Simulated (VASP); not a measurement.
Computed with PBE GGA, VASP's PBE PAW potentials (set 64) (plane waves; VASP).

A VASP calculation is set up with these files.

**KPOINTS**
```
Automatic
0
G
 6 4 1
```

File POSCAR:
```
SrO(110) slab
1
    3.6806099522     0.0000000000     0.0000000000
    0.0000000000     5.2051684992    -0.0000000000
   -0.0000000000    -0.0000000000    26.1731336332
Sr O
6 6
Direct
  0.0000000000   0.0000000000   0.3269736683
  0.5000000000   0.5000000000   0.3910125314
  0.0000000000   0.0000000000   0.4658462746
  0.5000000000   0.5000000000   0.5341537254
  0.0000000000   0.0000000000   0.6089874686
  0.5000000000   0.5000000000   0.6730263317
  0.5000000000   0.0000000000   0.3875579823
  0.0000000000   0.5000000000   0.3315805081
  0.5000000000   0.0000000000   0.5308989934
  0.0000000000   0.5000000000   0.4691010066
  0.5000000000   0.0000000000   0.6684194919
  0.0000000000   0.5000000000   0.6124420177
```

### INCAR
```
SYSTEM = SrO(110) slab
PREC = Normal
ENCUT = 450
EDIFF = 1E-5
NELM = 100
ALGO = Normal
LREAL = .FALSE.
LASPH = .TRUE.
ISMEAR = 0
SIGMA = 0.05
GGA = PE
LMAXMIX = 4
LWAVE = .TRUE.
LCHARG = .FALSE.
NELMIN = 4
LDIPOL = .TRUE.
IDIPOL = 3
DIPOL = 0.5 0.5 0.5
IBRION = 2
ISIF = 2
NSW = 120
EDIFFG = -0.03
```

POTCAR, in this order: Sr_sv O (PBE.64 set). Program: vasp_std.

What VASP printed:

**OUTCAR**
```
 ion  position               nearest neighbor table
   1  0.000  0.000  0.327-   7 2.43   7 2.43   8 2.61   8 2.61   2 3.60   2 3.60   2 3.60   2 3.60
                             3 3.63
   2  0.500  0.500  0.391-   8 2.41   8 2.41   7 2.60   7 2.60  10 2.75  10 2.75   1 3.60   1 3.60
                             1 3.60   1 3.60   3 3.74   3 3.74   3 3.74   3 3.74   4 3.75
   3  0.000  0.000  0.466-   9 2.51   9 2.51  10 2.60  10 2.60   7 2.75   7 2.75   1 3.63   4 3.65
                             4 3.65   4 3.65   4 3.65   2 3.74   2 3.74   2 3.74   2 3.74   5 3.75
   4  0.500  0.500  0.534-  10 2.51  10 2.51   9 2.60   9 2.60  12 2.75  12 2.75   6 3.63   3 3.65
                             3 3.65   3 3.65   3 3.65   5 3.74   5 3.74   5 3.74   5 3.74   2 3.75
   5  0.000  0.000  0.609-  11 2.41  11 2.41  12 2.60  12 2.60   9 2.75   9 2.75   6 3.60   6 3.60
                             6 3.60   6 3.60   4 3.74   4 3.74   4 3.74   4 3.74   3 3.75
   6  0.500  0.500  0.673-  12 2.43  12 2.43  11 2.61  11 2.61   5 3.60   5 3.60   5 3.60   5 3.60
                             4 3.63
   7  0.500  0.000  0.388-   1 2.43   1 2.43   2 2.60   2 2.60   3 2.75   3 2.75
   8  0.000  0.500  0.332-   2 2.41   2 2.41   1 2.61   1 2.61
   9  0.500  0.000  0.531-   3 2.51   3 2.51   4 2.60   4 2.60   5 2.75   5 2.75
  10  0.000  0.500  0.469-   4 2.51   4 2.51   3 2.60   3 2.60   2 2.75   2 2.75
  11  0.500  0.000  0.668-   5 2.41   5 2.41   6 2.61   6 2.61
  12  0.000  0.500  0.612-   6 2.43   6 2.43   5 2.60   5 2.60   4 2.75   4 2.75
  LATTYP: Found a simple orthorhombic cell.
 ALAT       =     3.6806099522
 B/A-ratio  =     1.4142135588
 C/A-ratio  =     7.1110859268
 Subroutine PRICEL returns:
 Original cell was already a primitive cell.
...
```

File OSZICAR:
```
       N       E                     dE             d eps       ncg     rms          rms(c)
DAV:   1     0.817170194485E+03    0.81717E+03   -0.43654E+04  1592   0.129E+03
DAV:   2     0.182319855358E+02   -0.79894E+03   -0.77544E+03  1793   0.350E+02
DAV:   3    -0.817354886336E+02   -0.99967E+02   -0.99292E+02  1775   0.110E+02
DAV:   4    -0.870695385254E+02   -0.53340E+01   -0.53217E+01  2040   0.280E+01
DAV:   5    -0.874763343156E+02   -0.40680E+00   -0.40669E+00  2256   0.519E+00    0.425E+01
DAV:   6    -0.713438621797E+02    0.16132E+02   -0.99986E+01  1508   0.327E+01    0.524E+01
DAV:   7    -0.718037399809E+02   -0.45988E+00   -0.91469E+00  1894   0.958E+00    0.431E+01
DAV:   8    -0.714715952125E+02    0.33214E+00   -0.17754E+01  1628   0.152E+01    0.192E+01
DAV:   9    -0.699561290756E+02    0.15155E+01   -0.37472E+00  1639   0.775E+00    0.109E+01
DAV:  10    -0.698746565764E+02    0.81472E-01   -0.44376E-01  1840   0.230E+00    0.759E+00
DAV:  11    -0.697719551547E+02    0.10270E+00   -0.10491E-01  2152   0.116E+00    0.497E+00
DAV:  12    -0.696908099138E+02    0.81145E-01   -0.11974E-01  1959   0.128E+00    0.268E+00
DAV:  13    -0.696629187857E+02    0.27891E-01   -0.89364E-02  1880   0.102E+00    0.780E-01
DAV:  14    -0.696612098538E+02    0.17089E-02   -0.14784E-02  2079   0.435E-01    0.317E-01
DAV:  15    -0.696627419210E+02   -0.15321E-02   -0.28058E-03  1960   0.192E-01    0.264E-01
DAV:  16    -0.696653149229E+02   -0.25730E-02   -0.14194E-03  1774   0.132E-01    0.293E-01
DAV:  17    -0.696662019038E+02   -0.88698E-03   -0.19395E-04  1815   0.575E-02    0.177E-01
DAV:  18    -0.696672459741E+02   -0.10441E-02   -0.69406E-04  1715   0.894E-02    0.694E-02
DAV:  19    -0.696674846653E+02   -0.23869E-03   -0.14906E-04  1790   0.406E-02    0.162E-02
DAV:  20    -0.696676847538E+02   -0.20009E-03   -0.24712E-05  1172   0.169E-02    0.173E-02
DAV:  21    -0.696677459701E+02   -0.61216E-04   -0.27059E-05  1086   0.104E-02    0.176E-02
DAV:  22    -0.696678724894E+02   -0.12652E-03   -0.81230E-06   981   0.633E-03    0.181E-02
DAV:  23    -0.696680286016E+02   -0.15611E-03   -0.17759E-05  1110   0.749E-03    0.941E-03
DAV:  24    -0.696680889011E+02   -0.60300E-04   -0.50621E-06   981   0.543E-03    0.310E-03
DAV:  25    -0.696681141810E+02   -0.25280E-04   -0.22703E-06   925   0.352E-03    0.137E-03
DAV:  26    -0.696681233999E+02   -0.92189E-05   -0.13312E-06   915   0.224E-03
   1 F= -.69668123E+02 E0= -.69668123E+02  d E =-.696681E+02
       N       E                     dE             d eps       ncg     rms          rms(c)
DAV:   1    -0.696682461636E+02   -0.13198E-03   -0.28833E-02  1438   0.715E-01    0.729E-02
DAV:   2    -0.696682904356E+02   -0.44272E-04   -0.73305E-04  1548   0.114E-01    0.492E-02
DAV:   3    -0.696682889432E+02    0.14923E-05   -0.63979E-05  1663   0.282E-02    0.270E-02
DAV:   4    -0.696682872720E+02    0.16712E-05   -0.67143E-06   916   0.162E-02
   2 F= -.69668287E+02 E0= -.69668287E+02  d E =-.163872E-03
```

File OUTCAR:
```
------------------------ aborting loop because EDIFF is reached ----------------------------------------
  FORCE on cell =-STRESS in cart. coord.  units (eV):
  Direction    XX          YY          ZZ          XY          YZ          ZX
  --------------------------------------------------------------------------------------
  Total        3.7604128     -8.1026073     -1.4731238      0.0000000      0.0000000      0.0000000
  in kB       12.0153325    -25.8895834     -4.7069492      0.0000000      0.0000000      0.0000000
  external PRESSURE =      -6.1937333 kB  Pullay stress =       0.0000000 kB
  volume of cell :      501.43
      direct lattice vectors                 reciprocal lattice vectors
     3.680609952  0.000000000  0.000000000     0.271694098  0.000000000  0.000000000
     0.000000000  5.205168499  0.000000000     0.000000000  0.192116739  0.000000000
     0.000000000  0.000000000 26.173133633     0.000000000  0.000000000  0.038207118
 POSITION                                       TOTAL-FORCE (eV/Angst)
 -----------------------------------------------------------------------------------
      0.00000      0.00000      8.55903         0.000000      0.000000      0.013678
      1.84030      2.60258     10.23566         0.000000      0.000000      0.017346
      0.00000      0.00000     12.19288         0.000000      0.000000      0.000936
      1.84030      2.60258     13.98025         0.000000      0.000000     -0.000936
      0.00000      0.00000     15.93747         0.000000      0.000000     -0.017346
      1.84030      2.60258     17.61410         0.000000      0.000000     -0.013678
      1.84030      0.00000     10.14361         0.000000      0.000000      0.011786
      0.00000      2.60258      8.67880         0.000000      0.000000      0.014639
      1.84030      0.00000     13.89617         0.000000      0.000000      0.010545
      0.00000      2.60258     12.27696         0.000000      0.000000     -0.010545
      1.84030      0.00000     17.49433         0.000000      0.000000     -0.014639
      0.00000      2.60258     16.02952         0.000000      0.000000     -0.011786
 -----------------------------------------------------------------------------------
    total drift:                                0.000000      0.000000      0.000000
  FREE ENERGIE OF THE ION-ELECTRON SYSTEM (eV)
  ---------------------------------------------------
  free  energy   TOTEN  =       -69.6682872720 eV

  energy  without entropy=      -69.6682872720  energy(sigma->0) =      -69.66828727

 reached required accuracy - stopping structural energy minimisation
```
(Selected blocks of OUTCAR.)

### CONTCAR
```
SrO(110) slab
   1.00000000000000
     3.6806099522000002    0.0000000000000000    0.0000000000000000
     0.0000000000000000    5.2051684992000000    0.0000000000000000
     0.0000000000000000    0.0000000000000000   26.1731336331999991
  Sr              O
     6     6
Direct
     0.0000000000000000    0.0000000000000000    0.3270159995041853
     0.5000000000000000    0.5000000000000000    0.3910752266516448
     0.0000000000000000    0.0000000000000000    0.4658547712578496
     0.5000000000000000    0.5000000000000000    0.5341452287421504
     0.0000000000000000    0.0000000000000000    0.6089247733483552
     0.5000000000000000    0.5000000000000000    0.6729840004958147
     0.5000000000000000    0.0000000000000000    0.3875582716549870
     0.0000000000000000    0.5000000000000000    0.3315921167485625
     0.5000000000000000    0.0000000000000000    0.5309326604599670
     0.0000000000000000    0.5000000000000000    0.4690673395400330
     0.5000000000000000    0.0000000000000000    0.6684078832514375
     0.0000000000000000    0.5000000000000000    0.6124417283450130
```

At this cut-off the stress carries a Pulay error, which pulls relaxed volumes low.

The cell is a thin slab with vacuum, built from SrO (rock salt): (110) face.
